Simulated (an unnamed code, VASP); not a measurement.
# H45C94S6N9O12F18 in two plane-wave programs

Aim: how closely do two programs agree when they are given the same cell, functional and k mesh? The cell is taken from a series of runs on this material, whose earlier steps may have relaxed, scaled, displaced or heated it; both programs get it as it stands.

Method: plane waves, with VASP 6.6.1 beside it; PBE with D3(BJ), in the unnamed code.

## Step 1: The starting structure

The cell holds 184 atoms: 94 C, 9 N, 45 H, 6 S, 12 O and 18 F. Cell: a = 9.840 Å, b = 8.522 Å, c = 23.979 Å, α = 90.0°, β = 90.0°, γ = 90.0°. It derives from C (2 layer(s) of graphene, 4 x 2 rectangular cells, a = 2.46 A). The structure's axis is c.

## Step 2: unnamed code: single point, PBE with D3(BJ)

The unnamed code runs on its default PAW (the set named soft_2) files.

A single point takes one fixed geometry, so differences don't come from the geometry; what else differs is listed under the comparison.

Input file input.yaml:

```yaml
crystal:
  lattice:
    - [9.84, 0.0, 0.0]
    - [0.0, 8.52169, 0.0]
    - [0.0, 0.0, 23.97922]
  atoms:
    - { symbol: C, position: [0.0, 0.0, 0.0] }
    - { symbol: C, position: [0.125, 0.08333, 0.0] }
    - { symbol: C, position: [0.125, 0.25, 0.0] }
    - { symbol: C, position: [0.0, 0.33334, 0.0] }
    - { symbol: C, position: [0.0, 0.5, 0.0] }
    - { symbol: C, position: [0.125, 0.58334, 0.0] }
    - { symbol: C, position: [0.125, 0.75, 0.0] }
    - { symbol: C, position: [0.0, 0.83333, 0.0] }
    - { symbol: C, position: [0.25, 0.0, 0.0] }
    - { symbol: C, position: [0.375, 0.08333, 0.0] }
    - { symbol: C, position: [0.375, 0.25, 0.0] }
    - { symbol: C, position: [0.25, 0.33334, 0.0] }
    - { symbol: C, position: [0.25, 0.5, 0.0] }
    - { symbol: C, position: [0.375, 0.58334, 0.0] }
    - { symbol: C, position: [0.375, 0.75, 0.0] }
    - { symbol: C, position: [0.25, 0.83333, 0.0] }
    - { symbol: C, position: [0.5, 0.0, 0.0] }
    - { symbol: C, position: [0.625, 0.08333, 0.0] }
    - { symbol: C, position: [0.625, 0.25, 0.0] }
    - { symbol: C, position: [0.5, 0.33334, 0.0] }
    - { symbol: C, position: [0.5, 0.5, 0.0] }
    - { symbol: C, position: [0.625, 0.58334, 0.0] }
    - { symbol: C, position: [0.625, 0.75, 0.0] }
    - { symbol: C, position: [0.5, 0.83333, 0.0] }
    - { symbol: C, position: [0.75, 0.0, 0.0] }
    - { symbol: C, position: [0.875, 0.08333, 0.0] }
    - { symbol: C, position: [0.875, 0.25, 0.0] }
    - { symbol: C, position: [0.75, 0.33334, 0.0] }
    - { symbol: C, position: [0.75, 0.5, 0.0] }
    - { symbol: C, position: [0.875, 0.58334, 0.0] }
    - { symbol: C, position: [0.875, 0.75, 0.0] }
    - { symbol: C, position: [0.75, 0.83333, 0.0] }
    - { symbol: C, position: [0.0, 0.16667, 0.1397] }
    - { symbol: C, position: [0.125, 0.25, 0.1397] }
    - { symbol: C, position: [0.125, 0.41667, 0.1397] }
    - { symbol: C, position: [0.0, 0.5, 0.1397] }
    - { symbol: C, position: [0.0, 0.66666, 0.1397] }
    - { symbol: C, position: [0.125, 0.75, 0.1397] }
    - { symbol: C, position: [0.125, 0.91666, 0.1397] }
    - { symbol: C, position: [0.0, 0.0, 0.1397] }
    - { symbol: C, position: [0.25, 0.16667, 0.1397] }
    - { symbol: C, position: [0.375, 0.25, 0.1397] }
    - { symbol: C, position: [0.375, 0.41667, 0.1397] }
    - { symbol: C, position: [0.25, 0.5, 0.1397] }
    - { symbol: C, position: [0.25, 0.66666, 0.1397] }
    - { symbol: C, position: [0.375, 0.75, 0.1397] }
    - { symbol: C, position: [0.375, 0.91666, 0.1397] }
    - { symbol: C, position: [0.25, 0.0, 0.1397] }
    - { symbol: C, position: [0.5, 0.16667, 0.1397] }
    - { symbol: C, position: [0.625, 0.25, 0.1397] }
    - { symbol: C, position: [0.625, 0.41667, 0.1397] }
    - { symbol: C, position: [0.5, 0.5, 0.1397] }
    - { symbol: C, position: [0.5, 0.66666, 0.1397] }
    - { symbol: C, position: [0.625, 0.75, 0.1397] }
    - { symbol: C, position: [0.625, 0.91666, 0.1397] }
    - { symbol: C, position: [0.5, 0.0, 0.1397] }
    - { symbol: C, position: [0.75, 0.16667, 0.1397] }
    - { symbol: C, position: [0.875, 0.25, 0.1397] }
    - { symbol: C, position: [0.875, 0.41667, 0.1397] }
    - { symbol: C, position: [0.75, 0.5, 0.1397] }
    - { symbol: C, position: [0.75, 0.66666, 0.1397] }
    - { symbol: C, position: [0.875, 0.75, 0.1397] }
    - { symbol: C, position: [0.875, 0.91666, 0.1397] }
    - { symbol: C, position: [0.75, 0.0, 0.1397] }
    - { symbol: C, position: [0.51023, 0.92642, 0.70607] }
    - { symbol: C, position: [0.40111, 0.02436, 0.68002] }
    - { symbol: C, position: [0.44355, 0.18145, 0.6562] }
    - { symbol: C, position: [0.32672, 0.2945, 0.64628] }
    - { symbol: "N", position: [0.35332, 0.40701, 0.59901] }
    - { symbol: C, position: [0.4664, 0.50138, 0.59878] }
    - { symbol: C, position: [0.47645, 0.57449, 0.54649] }
    - { symbol: "N", position: [0.39651, 0.47966, 0.51587] }
    - { symbol: C, position: [0.35689, 0.49929, 0.45877] }
    - { symbol: C, position: [0.31276, 0.39294, 0.54719] }
    - { symbol: H, position: [0.46828, 0.82534, 0.72949] }
    - { symbol: H, position: [0.56717, 0.8676, 0.673] }
    - { symbol: H, position: [0.58743, 0.99956, 0.72961] }
    - { symbol: H, position: [0.346, 0.97868, 0.64507] }
    - { symbol: H, position: [0.33069, 0.05357, 0.71043] }
    - { symbol: H, position: [0.5019, 0.17768, 0.61685] }
    - { symbol: H, position: [0.51388, 0.22865, 0.68575] }
    - { symbol: H, position: [0.30906, 0.37599, 0.67867] }
    - { symbol: H, position: [0.24341, 0.22655, 0.63216] }
    - { symbol: H, position: [0.51049, 0.51066, 0.64083] }
    - { symbol: H, position: [0.51984, 0.68979, 0.53121] }
    - { symbol: H, position: [0.32375, 0.61443, 0.45084] }
    - { symbol: H, position: [0.44748, 0.48727, 0.4309] }
    - { symbol: H, position: [0.28465, 0.41194, 0.44231] }
    - { symbol: H, position: [0.22224, 0.33014, 0.5322] }
    - { symbol: C, position: [0.78557, 0.06056, 0.86499] }
    - { symbol: C, position: [0.89613, 0.96333, 0.83243] }
    - { symbol: C, position: [0.98148, 0.84947, 0.86677] }
    - { symbol: C, position: [0.07648, 0.7575, 0.83474] }
    - { symbol: "N", position: [0.01327, 0.64254, 0.80028] }
    - { symbol: C, position: [0.96706, 0.50177, 0.82359] }
    - { symbol: C, position: [0.90374, 0.42282, 0.77844] }
    - { symbol: "N", position: [0.91606, 0.52411, 0.73363] }
    - { symbol: C, position: [0.85887, 0.50362, 0.67721] }
    - { symbol: C, position: [0.98074, 0.65724, 0.74727] }
    - { symbol: H, position: [0.83577, 0.11146, 0.90043] }
    - { symbol: H, position: [0.71207, 0.13718, 0.84033] }
    - { symbol: H, position: [0.71825, 0.98227, 0.88646] }
    - { symbol: H, position: [0.95931, 0.02012, 0.8024] }
    - { symbol: H, position: [0.83504, 0.8984, 0.80344] }
    - { symbol: H, position: [0.04388, 0.91748, 0.89501] }
    - { symbol: H, position: [0.90789, 0.79231, 0.89252] }
    - { symbol: H, position: [0.1462, 0.82681, 0.81046] }
    - { symbol: H, position: [0.11925, 0.6783, 0.86912] }
    - { symbol: H, position: [0.97953, 0.48953, 0.86639] }
    - { symbol: H, position: [0.84972, 0.31405, 0.77176] }
    - { symbol: H, position: [0.76248, 0.4451, 0.68587] }
    - { symbol: H, position: [0.83752, 0.60296, 0.65343] }
    - { symbol: H, position: [0.9236, 0.41305, 0.65548] }
    - { symbol: H, position: [0.99157, 0.74958, 0.72005] }
    - { symbol: C, position: [0.07223, 0.17545, 0.41373] }
    - { symbol: C, position: [0.08457, 0.32282, 0.37629] }
    - { symbol: C, position: [0.01834, 0.27158, 0.32218] }
    - { symbol: C, position: [0.10161, 0.18555, 0.27985] }
    - { symbol: "N", position: [0.11001, 0.01465, 0.28205] }
    - { symbol: C, position: [0.00127, 0.92225, 0.26956] }
    - { symbol: C, position: [0.03855, 0.77692, 0.28774] }
    - { symbol: "N", position: [0.17687, 0.79178, 0.29745] }
    - { symbol: C, position: [0.26226, 0.65011, 0.28812] }
    - { symbol: C, position: [0.21924, 0.93355, 0.29016] }
    - { symbol: H, position: [0.12342, 0.07445, 0.39214] }
    - { symbol: H, position: [0.97014, 0.13797, 0.42375] }
    - { symbol: H, position: [0.12317, 0.18852, 0.45368] }
    - { symbol: H, position: [0.02188, 0.40411, 0.39068] }
    - { symbol: H, position: [0.17925, 0.38729, 0.36863] }
    - { symbol: H, position: [0.96948, 0.36933, 0.30131] }
    - { symbol: H, position: [0.92902, 0.21538, 0.33459] }
    - { symbol: H, position: [0.04793, 0.2186, 0.24267] }
    - { symbol: H, position: [0.20116, 0.24958, 0.27647] }
    - { symbol: H, position: [0.90722, 0.96772, 0.25194] }
    - { symbol: H, position: [0.9873, 0.67413, 0.29295] }
    - { symbol: H, position: [0.30725, 0.6361, 0.32533] }
    - { symbol: H, position: [0.33588, 0.69442, 0.25867] }
    - { symbol: H, position: [0.2055, 0.54511, 0.27484] }
    - { symbol: H, position: [0.31723, 0.9863, 0.29858] }
    - { symbol: "N", position: [0.3463, 0.39138, 0.84432] }
    - { symbol: S, position: [0.25737, 0.2553, 0.82499] }
    - { symbol: O, position: [0.13619, 0.23342, 0.85549] }
    - { symbol: O, position: [0.23036, 0.25004, 0.76455] }
    - { symbol: C, position: [0.35439, 0.08238, 0.84628] }
    - { symbol: F, position: [0.28948, 0.98099, 0.87918] }
    - { symbol: F, position: [0.40133, 0.00429, 0.79906] }
    - { symbol: F, position: [0.4725, 0.13192, 0.87516] }
    - { symbol: S, position: [0.42928, 0.48, 0.79787] }
    - { symbol: O, position: [0.56211, 0.41077, 0.78516] }
    - { symbol: O, position: [0.35537, 0.56793, 0.75524] }
    - { symbol: C, position: [0.46509, 0.64077, 0.84062] }
    - { symbol: F, position: [0.35028, 0.71505, 0.85238] }
    - { symbol: F, position: [0.53139, 0.59501, 0.88778] }
    - { symbol: F, position: [0.55313, 0.75187, 0.81529] }
    - { symbol: "N", position: [0.62134, 0.28147, 0.36282] }
    - { symbol: S, position: [0.52149, 0.13385, 0.37075] }
    - { symbol: O, position: [0.37532, 0.16392, 0.37729] }
    - { symbol: O, position: [0.5563, 0.99406, 0.34041] }
    - { symbol: C, position: [0.57943, 0.08249, 0.44271] }
    - { symbol: F, position: [0.46943, 0.06559, 0.47643] }
    - { symbol: F, position: [0.64327, 0.94987, 0.43953] }
    - { symbol: F, position: [0.66299, 0.18134, 0.46669] }
    - { symbol: S, position: [0.60812, 0.35213, 0.30317] }
    - { symbol: O, position: [0.70542, 0.28789, 0.26357] }
    - { symbol: O, position: [0.46902, 0.36652, 0.28455] }
    - { symbol: C, position: [0.65426, 0.55314, 0.31829] }
    - { symbol: F, position: [0.64412, 0.64529, 0.27234] }
    - { symbol: F, position: [0.57487, 0.59829, 0.3605] }
    - { symbol: F, position: [0.78364, 0.56469, 0.33803] }
    - { symbol: "N", position: [0.94983, 0.85525, 0.49451] }
    - { symbol: S, position: [0.88956, 0.84726, 0.55591] }
    - { symbol: O, position: [0.74765, 0.79837, 0.56068] }
    - { symbol: O, position: [0.97376, 0.76643, 0.59661] }
    - { symbol: C, position: [0.91045, 0.0465, 0.57613] }
    - { symbol: F, position: [0.85152, 0.06965, 0.62694] }
    - { symbol: F, position: [0.0441, 0.0834, 0.58479] }
    - { symbol: F, position: [0.85986, 0.15742, 0.53933] }
    - { symbol: S, position: [0.98116, 0.68282, 0.47473] }
    - { symbol: O, position: [0.00219, 0.7077, 0.41619] }
    - { symbol: O, position: [0.08115, 0.59434, 0.50539] }
    - { symbol: C, position: [0.8209, 0.56536, 0.48758] }
    - { symbol: F, position: [0.70628, 0.6391, 0.4662] }
    - { symbol: F, position: [0.82486, 0.4284, 0.45995] }
    - { symbol: F, position: [0.78279, 0.51752, 0.54092] }
kpoints:
  mp_grid: { grid: [2, 2, 1] }
hamiltonian:
  xc: pbe
  dispersion: d3bj
scf:
  occupations: { method: fermi_dirac, width: 0.05 }
output:
  forces: true
  stress: true
  populations: true
  dos:
    method: { smearing: { sigma: 0.15 } }
    de: 0.1
    projected:
      site_lists:
        C: [C]
        F: [F]
        H: [H]
        "N": ["N"]
        O: [O]
        solid: [0, 1, 2, 3, 4, 5, 6, 7, 8, 9, 10, 11, 12, 13, 14, 15, 16, 17, 18, 19, 20, 21, 22, 23, 24, 25, 26, 27, 28, 29, 30, 31, 32, 33, 34, 35, 36, 37, 38, 39, 40, 41, 42, 43, 44, 45, 46, 47, 48, 49, 50, 51, 52, 53, 54, 55, 56, 57, 58, 59, 60, 61, 62, 63]
  eigenvalues: true
  write_density: true
  write_potential: true
  volumetric_format: npy
  elf: true
```

Command:

```bash
$ dft run input.yaml --threads 8 --pin off --max-ram 15872MiB --backend cpu --events-out ev --progress --plain --runs-dir out
```

Numbers of over 12 decimals in the logs are rounded to 6 here.

Log:

```text
Engine: dft, aarch64-unknown-linux-gnu
Pseudopotentials: kind: paw
Pseudopotential: C, paw, valence charge 4, recommended cutoff 420 eV (normal), C.paw
Pseudopotential: N, paw, valence charge 5, recommended cutoff 420 eV (normal), N.paw
Pseudopotential: H, paw, valence charge 1, recommended cutoff 420 eV (normal), H.paw
Pseudopotential: S, paw, valence charge 6, recommended cutoff 420 eV (normal), S.paw
Pseudopotential: O, paw, valence charge 6, recommended cutoff 420 eV (normal), O.paw
Pseudopotential: F, paw, valence charge 7, recommended cutoff 420 eV (normal), F.paw
Functional definition: PBE
  parameter kappa = 0.804
  parameter beta = 0.066725
  exchange = pbe_x(kappa = kappa, mu = beta*pi^2/3)
  correlation = pbe_c(beta = beta)
Crystal: 184 atoms, lattice volume = 2010.740 Å³
Basis set: ecut = 420 eV, 39297 PW (Γ), exchange–correlation on 144×120×324 points (8 copies of the dense FFT grid, shifted against one another)
Bands: 534, of which v1, the nominal top of the filled ones, is band 350 counted from 1 (349 counted from 0)
Symmetry: 1 space group operations
Space group: P1 (ITA 1), of the structure as read, at distance tolerance 1.3e-4 Å
k-points: 4
Non-local potential: C, projectors of the file, l = 0: 2, l = 1: 2, l = 2: 1
Non-local potential: N, projectors of the file, l = 0: 2, l = 1: 2, l = 2: 1
Non-local potential: H, projectors of the file, l = 0: 2, l = 1: 1
Non-local potential: S, projectors of the file, l = 0: 2, l = 1: 2, l = 2: 2
Non-local potential: O, projectors of the file, l = 0: 2, l = 1: 2, l = 2: 1
Non-local potential: F, projectors of the file, l = 0: 2, l = 1: 2, l = 2: 1
PAW form: soft (Blöchl's): semilocal exchange-correlation on the pseudo side does not see the compensation charge
PAW one-centre angular grid: C, 110 points (default); XC on 64 Gauss nodes
PAW one-centre angular grid: N, 110 points (default); XC on 64 Gauss nodes
PAW one-centre angular grid: H, 110 points (default); XC on 64 Gauss nodes
PAW one-centre angular grid: S, 110 points (default); XC on 64 Gauss nodes
PAW one-centre angular grid: O, 110 points (default); XC on 64 Gauss nodes
PAW one-centre angular grid: F, 110 points (default); XC on 64 Gauss nodes
Initial density: superposition of atomic densities (neutral atoms: chi_scale 0, normalization atom), corrected by the library's trained network
Initial wavefunctions: pseudopotential atomic-orbital guess
Functional: x = pbe(κ = 0.804, μ = 0.219515), c = pbe(β = 0.066725)
SCF iter   1: F=—  HF=-54522.068895 eV  |F-HF|=—  |Δ(HF+E_count)|=         —  Δρ=6.14e-3  dr2=1.21e0  ethr=1.77e-3  ⟨swp⟩=6.0  Hψ=9568  notcnv=0  defer=464
preconditioner: auto → Resta (q_TF=auto, 2.288 Å⁻¹)  ε∞=2.9  [insulator: Δε(μ)=0.858 eV  Ē_g=15.671 eV  σ=0.050 eV  W_gap=1.00  n_scr=396 (ndim 8)  ℏωp=21.3 eV  f_vac=0.231  D(μ)=0.01/eV (n_scr^D=0)  ε∞_Penn≈2.9]
SCF iter   2: F=—  HF=-54521.748000 eV  |F-HF|=—  |Δ(HF+E_count)|=   3.21e-1  Δρ=3.03e-3  dr2=2.71e-1  ethr=1.73e-4  ⟨swp⟩=2.0  Hψ=3448  notcnv=0  defer=684
SCF iter   3: F=—  HF=-54521.700232 eV  |F-HF|=—  |Δ(HF+E_count)|=   4.78e-2  Δρ=1.47e-3  dr2=7.77e-2  ethr=3.87e-5  ⟨swp⟩=2.0  Hψ=2730  notcnv=0  defer=684
SCF iter   4: F=—  HF=-54521.680901 eV  |F-HF|=—  |Δ(HF+E_count)|=   1.93e-2  Δρ=6.31e-4  dr2=1.20e-2  ethr=1.11e-5  ⟨swp⟩=2.0  Hψ=3738  notcnv=0  defer=704
SCF iter   5: F=—  HF=-54521.678759 eV  |F-HF|=—  |Δ(HF+E_count)|=   2.14e-3  Δρ=4.01e-4  dr2=3.40e-3  ethr=1.71e-6  ⟨swp⟩=2.0  Hψ=2750  notcnv=0  defer=704
SCF iter   6: F=—  HF=-54521.678255 eV  |F-HF|=—  |Δ(HF+E_count)|=   5.04e-4  Δρ=1.37e-4  dr2=4.24e-4  ethr=4.86e-7  ⟨swp⟩=2.0  Hψ=2752  notcnv=0  defer=704
SCF iter   7: F=—  HF=-54521.678222 eV  |F-HF|=—  |Δ(HF+E_count)|=   3.33e-5  Δρ=4.82e-5  dr2=5.43e-5  ethr=6.06e-8  ⟨swp⟩=2.0  Hψ=2744  notcnv=0  defer=704
SCF iter   8: F=—  HF=-54521.679447 eV  |F-HF|=—  |Δ(HF+E_count)|=   1.23e-3  Δρ=2.50e-5  dr2=1.30e-5  ethr=7.76e-9  ⟨swp⟩=2.0  Hψ=2800  notcnv=0  defer=704
SCF iter   9: F=—  HF=-54521.679447 eV  |F-HF|=—  |Δ(HF+E_count)|=   4.51e-8  Δρ=7.94e-6  dr2=1.67e-6  ethr=1.85e-9  ⟨swp⟩=2.0  Hψ=2922  notcnv=0  defer=704
SCF iter  10: F=—  HF=-54521.679447 eV  |F-HF|=—  |Δ(HF+E_count)|=   1.30e-8  Δρ=3.60e-6  dr2=3.15e-7  ethr=2.38e-10  ⟨swp⟩=2.0  Hψ=2756  notcnv=0  defer=704
SCF iter  11: F=-54521.679447 eV  HF=-54521.679447 eV  |F-HF|=1.29e-8  |Δ(HF+E_count)|=   1.60e-8  Δρ=1.41e-6  dr2=4.79e-8  ethr=1.43e-11  ⟨swp⟩=21.0  Hψ=19983  notcnv=0
SCF 1 converged in 11 iterations: F = -54521.679447 eV  dr2 = 4.79e-8
  greatest PAW one-centre occupation: 0.935 electrons in one spin orbital (limit 2), on the F atom at site 160 (counted from 0), in its partial waves of l = 0
[...]
--- Löwdin populations: 184 sites ---
  site symbol       q [e]
     0      C      3.9677
     1      C      3.9640
     2      C      3.9531
     3      C      3.9646
     4      C      3.9716
     5      C      3.9734
     6      C      3.9709
     7      C      3.9724
     8      C      3.9596
     9      C      3.9623
    10      C      3.9570
    11      C      3.9607
    12      C      3.9599
    13      C      3.9609
    14      C      3.9609
    15      C      3.9679
    16      C      3.9571
    17      C      3.9635
    18      C      3.9571
    19      C      3.9572
    20      C      3.9516
    21      C      3.9583
    22      C      3.9588
    23      C      3.9653
[...]
176      F      7.2191
   177      S      3.7936
   178      O      6.7240
   179      O      6.7355
   180      C      3.3816
   181      F      7.2368
   182      F      7.1990
   183      F      7.2309
  spilling = 0.012989 (of n_electrons = 700.000000)
```

Run time: 3.2 min. Hardware: 8 threads of Arm Neoverse V1, shared host; peak memory 10 GiB.

[end of part 1 of 2]

[Lines on the potential files, build, host, timing and source positions are cut from VASP's logs without a mark.]

[Logs are printed without paths, hosts, clocks, repeated set-up lines and the standing remarks that a program may print on its own settings, such as how far it seeks lower states.]

[Hosts, paths, dates, database ids (printed as entryN), source tags and the programs' standing remarks are cut or masked in the printed files.]

[VASP runs that did not converge can be left out without a line of their own.]
